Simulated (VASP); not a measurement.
Level of theory: PBE GGA + U (Dudarev), VASP's PBE PAW potentials (set 64) (plane waves; VASP 6.6.1).

VASP ran on this input.

File POSCAR:
```
Ni3Fe
1
    3.5514900000     0.0000000000     0.0000000000
    0.0000000000     3.5122190000     0.0000000000
    0.0000000000     0.0000000000     3.6151720000
Fe Ni
1 3
Direct
  0.0000000000   0.0000000000   0.0000000000
  0.0000000000   0.5000000000   0.5000000000
  0.5000000000   0.0000000000   0.5000000000
  0.5164130000   0.5000000000   0.0000000000
```

### KPOINTS
```
kpoints
0
gamma
 8 8 8
0 0 0
```

INCAR:
```
SYSTEM = Ni3Fe
PREC = Accurate
ENCUT = 400
EDIFF = 1E-6
NELM = 100
ALGO = Normal
LREAL = .FALSE.
LASPH = .TRUE.
ISMEAR = 1
SIGMA = 0.1
GGA = PE
LMAXMIX = 4
ISPIN = 2
MAGMOM = 3.0 0.7 0.7 0.7
LORBIT = 10
LWAVE = .FALSE.
LCHARG = .FALSE.
ISIF = 2
LDAU = .TRUE.
LDAUTYPE = 2
LDAUL = 2 2
LDAUU = 5.0 5.0
LDAUJ = 0 0
LDAUPRINT = 1
```

POTCAR, in this order: Fe Ni (PBE.64 set). Program: vasp_std.

Output

**OSZICAR**
```
       N       E                     dE             d eps       ncg     rms          rms(c)
DAV:   1     0.228851142690E+03    0.22885E+03   -0.14863E+04 13464   0.171E+03
DAV:   2    -0.132813110589E+01   -0.23018E+03   -0.22103E+03 13048   0.324E+02
DAV:   3    -0.151754843262E+02   -0.13847E+02   -0.13353E+02 13516   0.114E+02
DAV:   4    -0.153379842927E+02   -0.16250E+00   -0.16235E+00 13834   0.128E+01
DAV:   5    -0.153424629856E+02   -0.44787E-02   -0.44785E-02 17558   0.173E+00    0.207E+01
DAV:   6    -0.154891164200E+02   -0.14665E+00   -0.40989E+01 14514   0.150E+02    0.416E+01
DAV:   7    -0.134708537846E+02    0.20183E+01   -0.22972E+01 14644   0.105E+02    0.155E+01
DAV:   8    -0.125462493678E+02    0.92460E+00   -0.38028E+00 15310   0.498E+01    0.532E+00
DAV:   9    -0.126349575836E+02   -0.88708E-01   -0.96260E-01 19322   0.209E+01    0.328E+00
DAV:  10    -0.126444931410E+02   -0.95356E-02   -0.30526E-01 15676   0.136E+01    0.245E+00
DAV:  11    -0.126613138886E+02   -0.16821E-01   -0.61300E-02 15476   0.578E+00    0.188E+00
DAV:  12    -0.126789649764E+02   -0.17651E-01   -0.44198E-02 16636   0.442E+00    0.108E+00
DAV:  13    -0.126969306802E+02   -0.17966E-01   -0.23882E-02 20246   0.297E+00    0.895E-01
DAV:  14    -0.127123535835E+02   -0.15423E-01   -0.15543E-02 19814   0.279E+00    0.867E-01
DAV:  15    -0.127231645535E+02   -0.10811E-01   -0.89661E-03 20788   0.170E+00    0.832E-01
DAV:  16    -0.127205109939E+02    0.26536E-02   -0.19505E-03 14686   0.653E-01    0.831E-01
DAV:  17    -0.127180573402E+02    0.24537E-02   -0.12592E-03 19150   0.742E-01    0.944E-01
DAV:  18    -0.127135673667E+02    0.44900E-02   -0.20592E-03 20546   0.737E-01    0.957E-01
DAV:  19    -0.126871933803E+02    0.26374E-01   -0.10171E-01 20708   0.452E+00    0.714E-01
DAV:  20    -0.126972400191E+02   -0.10047E-01   -0.18673E-02 21308   0.251E+00    0.666E-01
DAV:  21    -0.127040455566E+02   -0.68055E-02   -0.58852E-03 20414   0.140E+00    0.604E-01
DAV:  22    -0.127028695810E+02    0.11760E-02   -0.10855E-03 14876   0.518E-01    0.609E-01
DAV:  23    -0.127023821062E+02    0.48747E-03   -0.39499E-04 21332   0.442E-01    0.677E-01
DAV:  24    -0.127056415832E+02   -0.32595E-02   -0.45021E-03 20004   0.230E+00    0.702E-01
DAV:  25    -0.127079557073E+02   -0.23141E-02   -0.23821E-03 21244   0.987E-01    0.713E-01
DAV:  26    -0.127081258565E+02   -0.17015E-03   -0.51225E-04 14050   0.220E-01    0.706E-01
DAV:  27    -0.127083988665E+02   -0.27301E-03   -0.41356E-04 21768   0.553E-01    0.748E-01
DAV:  28    -0.127037159080E+02    0.46830E-02   -0.30060E-02 19990   0.481E+00    0.382E-01
DAV:  29    -0.127030827465E+02    0.63316E-03   -0.19208E-02 21098   0.311E+00    0.255E-01
DAV:  30    -0.127048794594E+02   -0.17967E-02   -0.46837E-03 15170   0.849E-01    0.148E-01
DAV:  31    -0.127053277084E+02   -0.44825E-03   -0.15807E-03 20184   0.968E-01    0.132E-01
DAV:  32    -0.127053326533E+02   -0.49449E-05   -0.17853E-03 20842   0.781E-01    0.177E-01
DAV:  33    -0.127054932614E+02   -0.16061E-03   -0.70247E-04 19352   0.396E-01    0.153E-01
DAV:  34    -0.127055792517E+02   -0.85990E-04   -0.25177E-04 21560   0.272E-01    0.125E-01
DAV:  35    -0.127056607245E+02   -0.81473E-04   -0.19138E-04 21352   0.266E-01    0.124E-01
DAV:  36    -0.127053883300E+02    0.27239E-03   -0.24749E-04 19624   0.428E-01    0.115E-01
DAV:  37    -0.127049534714E+02    0.43486E-03   -0.57461E-04 20480   0.655E-01    0.141E-01
DAV:  38    -0.127048917734E+02    0.61698E-04   -0.51697E-04 22250   0.475E-01    0.129E-01
DAV:  39    -0.127044274594E+02    0.46431E-03   -0.18066E-03 18602   0.123E+00    0.109E-01
DAV:  40    -0.127048534622E+02   -0.42600E-03   -0.88584E-04 18964   0.522E-01    0.661E-02
DAV:  41    -0.127049002588E+02   -0.46797E-04   -0.38779E-04 20660   0.394E-01    0.505E-02
DAV:  42    -0.127049615413E+02   -0.61283E-04   -0.17429E-04 20424   0.190E-01    0.370E-02
DAV:  43    -0.127049934940E+02   -0.31953E-04   -0.22546E-04 20664   0.335E-01    0.230E-02
DAV:  44    -0.127050339187E+02   -0.40425E-04   -0.16835E-04 20570   0.196E-01    0.177E-02
DAV:  45    -0.127050513379E+02   -0.17419E-04   -0.14912E-04 20902   0.216E-01    0.168E-02
DAV:  46    -0.127050697992E+02   -0.18461E-04   -0.53359E-05 18696   0.918E-02    0.113E-02
DAV:  47    -0.127050734457E+02   -0.36465E-05   -0.78325E-06 15452   0.501E-02    0.880E-03
DAV:  48    -0.127050764464E+02   -0.30008E-05   -0.82026E-06 14872   0.481E-02    0.790E-03
DAV:  49    -0.127050791805E+02   -0.27341E-05   -0.13965E-05 17198   0.634E-02    0.650E-03
DAV:  50    -0.127050809750E+02   -0.17944E-05   -0.97458E-06 15474   0.470E-02    0.525E-03
DAV:  51    -0.127050817953E+02   -0.82031E-06   -0.11000E-05 15418   0.580E-02    0.398E-03
DAV:  52    -0.127050818446E+02   -0.49288E-07   -0.15340E-05 18132   0.688E-02    0.303E-03
DAV:  53    -0.127050828533E+02   -0.10088E-05   -0.57636E-06 12392   0.288E-02    0.228E-03
DAV:  54    -0.127050833292E+02   -0.47593E-06   -0.13472E-06  7468   0.246E-02
   1 F= -.12705083E+02 E0= -.12705267E+02  d E =0.550685E-03  mag=     5.7451
```

### OUTCAR
```
------------------------ aborting loop because EDIFF is reached ----------------------------------------
  FORCE on cell =-STRESS in cart. coord.  units (eV):
  Direction    XX          YY          ZZ          XY          YZ          ZX
  --------------------------------------------------------------------------------------
  Total       -0.9019918     -0.5357049     -1.5306990      0.0000000      0.0000000      0.0000000
  in kB      -32.0473408    -19.0333438    -54.3850121      0.0000000      0.0000000      0.0000000
  external PRESSURE =     -35.1552322 kB  Pullay stress =       0.0000000 kB
  volume of cell :       45.09
      direct lattice vectors                 reciprocal lattice vectors
     3.551490000  0.000000000  0.000000000     0.281571960  0.000000000  0.000000000
     0.000000000  3.512219000  0.000000000     0.000000000  0.284720287  0.000000000
     0.000000000  0.000000000  3.615172000     0.000000000  0.000000000  0.276612012
 POSITION                                       TOTAL-FORCE (eV/Angst)
 -----------------------------------------------------------------------------------
      0.00000      0.00000      0.00000         0.246785      0.000000      0.000000
      0.00000      1.75611      1.80759         0.197549      0.000000      0.000000
      1.77574      0.00000      1.80759         0.025503      0.000000      0.000000
      1.83404      1.75611      0.00000        -0.469837      0.000000      0.000000
 -----------------------------------------------------------------------------------
    total drift:                                0.000343     -0.000000     -0.000017
  FREE ENERGIE OF THE ION-ELECTRON SYSTEM (eV)
  ---------------------------------------------------
  free  energy   TOTEN  =       -12.7050833292 eV

  energy  without entropy=      -12.7056340139  energy(sigma->0) =      -12.70526689

 total charge

# of ion       s       p       d       tot
------------------------------------------
    1        0.493   0.497   5.943   6.934
    2        0.493   0.473   8.505   9.471
    3        0.491   0.471   8.515   9.477
    4        0.493   0.478   8.489   9.459
--------------------------------------------------
tot          1.969   1.919  31.453  35.341

 magnetization (x)

# of ion       s       p       d       tot
------------------------------------------
    1        0.022  -0.010   3.627   3.639
    2       -0.023  -0.066   0.846   0.758
    3       -0.025  -0.065   0.814   0.724
    4       -0.019  -0.067   0.890   0.805
--------------------------------------------------
tot         -0.045  -0.208   6.178   5.925
```
(Selected blocks of OUTCAR.)

The compound is Ni3Fe in a distorted L1_2 structure: the cubic cell is strained to an orthorhombic one, and an atom is displaced from its ideal site. Nothing was relaxed at this level. The U of 5 eV on Fe and Ni is a test setting, not a value suited to this metallic alloy. The run is one of a series of settings (LDAU = .TRUE., LDAUJ = 0 0, LDAUL = 2 2, LDAUTYPE = 2, LDAUU = 5.0 5.0 against the base run), some of them coarse on purpose.
